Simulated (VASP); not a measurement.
Method: LDA (Ceperley-Alder, Perdew-Zunger), VASP's LDA PAW potentials (set 64) (plane waves; VASP).

A VASP calculation is set up with these files.

INCAR:
```
ALGO=Normal
EDIFF=1E-6
ENCUT=300
ISIF=2
ISMEAR=-1
LASPH=.TRUE.
LCHARG=.FALSE.
LMAXMIX=4
LREAL=.FALSE.
LWAVE=.FALSE.
NELM=100
PREC=Accurate
SIGMA=0.136
SYSTEM=BiRh
```

**KPOINTS**
```
Automatic mesh
0
Gamma
9 9 6
0 0 0
```

**POSCAR**
```
BiRh
4.2226410
  1.0000000000   0.0000000000   0.0000000000
 -0.5000001184   0.8660253145   0.0000000000
  0.0000000000   0.0000000000   1.3755966941
Bi Rh
2 2
Cart
 -0.0000005789   0.5773504983   0.3438991735
  0.5000004605   0.2886748162   1.0316975206
  0.0000000000   0.0000000000   0.6877983471
  0.0000000000   0.0000000000   0.0000000000
```

POTCAR, in this order: Bi_d Rh_pv (LDA.64 set). Program: vasp_std.

What VASP printed:

**OUTCAR**
```
 ion  position               nearest neighbor table
   1  0.333  0.667  0.250-   3 2.84   4 2.84   3 2.84   4 2.84   3 2.84   4 2.84   2 3.79   2 3.79
                             2 3.79   2 3.79   2 3.79   2 3.79
   2  0.667  0.333  0.750-   3 2.84   4 2.84   3 2.84   4 2.84   3 2.84   4 2.84   1 3.79   1 3.79
                             1 3.79   1 3.79   1 3.79   1 3.79
   3  0.000  0.000  0.500-   1 2.84   2 2.84   1 2.84   2 2.84   2 2.84   1 2.84   4 2.90   4 2.90
  LATTYP: Found a hexagonal cell.
 ALAT       =     4.2226410000
 C/A-ratio  =     1.3755966941
 Subroutine PRICEL returns:
 Original cell was already a primitive cell.
 Subroutine GETGRP returns: Found 24 space group operations
The static configuration has the point symmetry D_3d.
 The point group associated with its full space group is D_6h.
The dynamic configuration has the point symmetry D_3d.
 Subroutine INISYM returns: Found 24 space group operations
 Subroutine IBZKPT returns following result:
 Found     48 irreducible k-points:

 Following reciprocal coordinates:
            Coordinates               Weight
  0.000000  0.000000  0.000000      1.000000
  0.111111  0.000000  0.000000      6.000000
  0.222222 -0.000000  0.000000      6.000000
  0.333333  0.000000  0.000000      6.000000
  0.444444 -0.000000  0.000000      6.000000
  0.111111  0.111111  0.000000      6.000000
  0.222222  0.111111  0.000000     12.000000
  0.333333  0.111111  0.000000     12.000000
  0.444444  0.111111  0.000000      6.000000
  0.222222  0.222222  0.000000      6.000000
  0.333333  0.222222  0.000000     12.000000
  0.333333  0.333333  0.000000      2.000000
  0.000000  0.000000  0.166667      2.000000
  0.111111  0.000000  0.166667     12.000000
  0.222222 -0.000000  0.166667     12.000000
  0.333333  0.000000  0.166667     12.000000
  0.444444 -0.000000  0.166667     12.000000
  0.111111  0.111111  0.166667     12.000000
  0.222222  0.111111  0.166667     24.000000
  0.333333  0.111111  0.166667     24.000000
  0.444444  0.111111  0.166667     12.000000
  0.222222  0.222222  0.166667     12.000000
  0.333333  0.222222  0.166667     24.000000
  0.333333  0.333333  0.166667      4.000000
  0.000000  0.000000  0.333333      2.000000
  0.111111  0.000000  0.333333     12.000000
  0.222222 -0.000000  0.333333     12.000000
  0.333333  0.000000  0.333333     12.000000
  0.444444 -0.000000  0.333333     12.000000
  0.111111  0.111111  0.333333     12.000000
  0.222222  0.111111  0.333333     24.000000
  0.333333  0.111111  0.333333     24.000000
  0.444444  0.111111  0.333333     12.000000
  0.222222  0.222222  0.333333     12.000000
  0.333333  0.222222  0.333333     24.000000
  0.333333  0.333333  0.333333      4.000000
  0.000000  0.000000  0.500000      1.000000
  0.111111  0.000000  0.500000      6.000000
  0.222222 -0.000000  0.500000      6.000000
  0.333333  0.000000  0.500000      6.000000
   k-points           NKPTS =     48   k-points in BZ     NKDIM =     48   number of bands    NBANDS=     36
   number of dos      NEDOS =    301   number of ions     NIONS =      4
   total plane-waves  NPLWV =  20736
   dimension x,y,z NGX =    24 NGY =   24 NGZ =   36
   dimension x,y,z NGXF=    48 NGYF=   48 NGZF=   72
   ions per type =               2   2
   PREC   = accura    normal or accurate (medium, high low for compatibility)
   ISTART =      0    job   : 0-new  1-cont  2-samecut
   ICHARG =      2    charge: 1-file 2-atom 10-const
   ISPIN  =      1    spin polarized calculation?
   LNONCOLLINEAR =      F non collinear calculations
   LSORBIT =      F    spin-orbit coupling
   INIWAV =      1    electr: 0-lowe 1-rand  2-diag
   ENCUT  =  300.0 eV  22.05 Ry    4.70 a.u.   5.96  5.96  8.20*2*pi/ulx,y,z
...
```

### OSZICAR
```
       N       E                     dE             d eps       ncg     rms          rms(c)
DAV:   1     0.603126730150E+03    0.60313E+03   -0.25632E+04  3864   0.148E+03
DAV:   2     0.242244684560E+02   -0.57890E+03   -0.56657E+03  3648   0.478E+02
DAV:   3    -0.253941753576E+02   -0.49619E+02   -0.47912E+02  3964   0.155E+02
DAV:   4    -0.272645089759E+02   -0.18703E+01   -0.18584E+01  3912   0.306E+01
DAV:   5    -0.273464632300E+02   -0.81954E-01   -0.81926E-01  4840   0.597E+00    0.706E+00
DAV:   6    -0.270463740630E+02    0.30009E+00   -0.40569E-01  4056   0.537E+00    0.358E+00
DAV:   7    -0.269625332649E+02    0.83841E-01   -0.21394E-01  4000   0.323E+00    0.104E+00
DAV:   8    -0.269533739660E+02    0.91593E-02   -0.48484E-02  3716   0.153E+00    0.328E-01
DAV:   9    -0.269518365595E+02    0.15374E-02   -0.84513E-03  3912   0.875E-01    0.623E-02
DAV:  10    -0.269518011284E+02    0.35431E-04   -0.30638E-04  4296   0.166E-01    0.273E-02
DAV:  11    -0.269518015835E+02   -0.45515E-06   -0.23538E-05  4348   0.326E-02    0.472E-03
DAV:  12    -0.269518017929E+02   -0.20935E-06   -0.27052E-06  2888   0.139E-02
   1 F= -.26951802E+02 E0= -.26867333E+02  d E =-.168938E+00
```

OUTCAR:
```
------------------------ aborting loop because EDIFF is reached ----------------------------------------
  FORCE on cell =-STRESS in cart. coord.  units (eV):
  Direction    XX          YY          ZZ          XY          YZ          ZX
  --------------------------------------------------------------------------------------
  Total       -6.2666548     -6.2666535     -6.8695415      0.0000009      0.0000000      0.0000000
  in kB     -111.9366136   -111.9365905   -122.7055327      0.0000153      0.0000000      0.0000000
  external PRESSURE =    -115.5262456 kB  Pullay stress =       0.0000000 kB
  volume of cell :       89.70
      direct lattice vectors                 reciprocal lattice vectors
     4.222641000  0.000000000  0.000000000     0.236818617  0.136727339  0.000000000
    -2.111321000  3.656914000  0.000000000     0.000000000  0.273454612  0.000000000
     0.000000000  0.000000000  5.808651000     0.000000000  0.000000000  0.172157012
 POSITION                                       TOTAL-FORCE (eV/Angst)
 -----------------------------------------------------------------------------------
     -0.00000      2.43794      1.45216        -0.000000      0.000000      0.000000
      2.11132      1.21897      4.35649         0.000000     -0.000000      0.000000
      0.00000      0.00000      2.90433         0.000000     -0.000000      0.000000
      0.00000      0.00000      0.00000         0.000000     -0.000000      0.000000
 -----------------------------------------------------------------------------------
    total drift:                               -0.001205      0.000695      0.000024
  FREE ENERGIE OF THE ION-ELECTRON SYSTEM (eV)
  ---------------------------------------------------
  free  energy   TOTEN  =       -26.9518017929 eV

  energy  without entropy=      -26.7828640807  energy(sigma->0) =      -26.86733294
```
(Selected blocks of OUTCAR.)

OUTCAR:
```
 val. band max:        8.4608845216   @ k =   0.0000   0.0000   0.3333

 cond. band min:       8.4809636270   @ k =   0.2222   0.1111   0.1667


 Fermi energy:         8.4632290273

 k-point     1 :       0.0000    0.0000    0.0000
  band No.  band energies     occupation
      1     -37.2500      2.00000
      2     -37.0735      2.00000
      3     -37.0735      2.00000
      4     -37.0649      2.00000
      5     -37.0548      2.00000
      6     -37.0548      2.00000
      7     -14.1965      2.00000
      8     -14.1965      2.00000
      9     -14.1550      2.00000
     10     -14.1469      2.00000
     11     -14.1365      2.00000
     12     -14.1365      2.00000
     13     -14.1254      2.00000
     14     -14.1254      2.00000
     15     -14.1204      2.00000
     16     -14.1204      2.00000
     17      -4.0992      2.00000
     18      -1.6452      2.00000
     19       3.2259      2.00000
     20       4.5360      2.00000
     21       4.5360      2.00000
     22       5.1393      2.00000
     23       6.1418      2.00000
     24       6.1418      2.00000
     25       6.7280      1.99999
     26       6.7280      1.99999
     27       7.6516      1.99490
     28       7.6516      1.99490
     29       9.6559      0.00031
     30       9.6559      0.00031
     31       9.7122      0.00021
     32      11.4875      0.00000
     33      11.8177      0.00000
     34      12.5741      0.00000
     35      12.5741      0.00000
     36      12.6448      0.00000

 k-point     2 :       0.1111    0.0000    0.0000
  band No.  band energies     occupation
      1     -37.2499      2.00000
      2     -37.0738      2.00000
      3     -37.0735      2.00000
      4     -37.0648      2.00000
      5     -37.0551      2.00000
      6     -37.0549      2.00000
      7     -14.1957      2.00000
      8     -14.1930      2.00000
      9     -14.1566      2.00000
     10     -14.1476      2.00000
     11     -14.1335      2.00000
     12     -14.1319      2.00000
...
```

At this cut-off the stress carries a Pulay error, which pulls relaxed volumes low. Unless said otherwise, spin-orbit coupling is left out, though it shifts the bands of the heavy elements here.

The structure comes from a computed database's BiRh entry (P6_3/mmc); how it stands against other phases isn't given here. The cell was scaled from that entry's and not relaxed: it is stretched well past its LDA equilibrium volume, hence the large negative pressure. The run gives a metal: the "val. band max" and "cond. band min" that VASP prints are only the mesh's nearest levels below and above the Fermi energy, not the edges of a gap.
